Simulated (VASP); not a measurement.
```yaml
crystal:
  lattice:
    - [2.67745, 0.00000, 0.00000]
    - [-1.33873, 2.31874, 0.00000]
    - [0.00000, 0.00000, 29.33892]
  atoms:
    - { symbol: Zn, position: [0.66667, 0.33333, 0.37592] }
    - { symbol: Zn, position: [0.33333, 0.66667, 0.29102] }
    - { symbol: Zn, position: [0.66667, 0.33333, 0.54095] }
    - { symbol: Zn, position: [0.33333, 0.66667, 0.45905] }
    - { symbol: Zn, position: [0.66667, 0.33333, 0.70898] }
    - { symbol: Zn, position: [0.33333, 0.66667, 0.62408] }
```

All values below come from PBE GGA, VASP's PBE PAW potentials (set 64) (plane waves; VASP). Settings: PREC = Normal, 400 eV cut-off, 12×12×1 Γ-centred mesh, first-order Methfessel-Paxton smearing of 0.10 eV, potentials Zn.

Q: Predict the energy per atom (σ→0), band gap (on the k-mesh) with the smallest direct gap where there is one.

A: 
| Item | Value |
|---|---|
| band gap (on the k-mesh) | none (metal, semimetal or under 0.01 eV) |
| energy per atom (σ→0) | -1.063 eV/atom |

The cell is a thin slab with vacuum, built from Zn (hcp): (001) face.
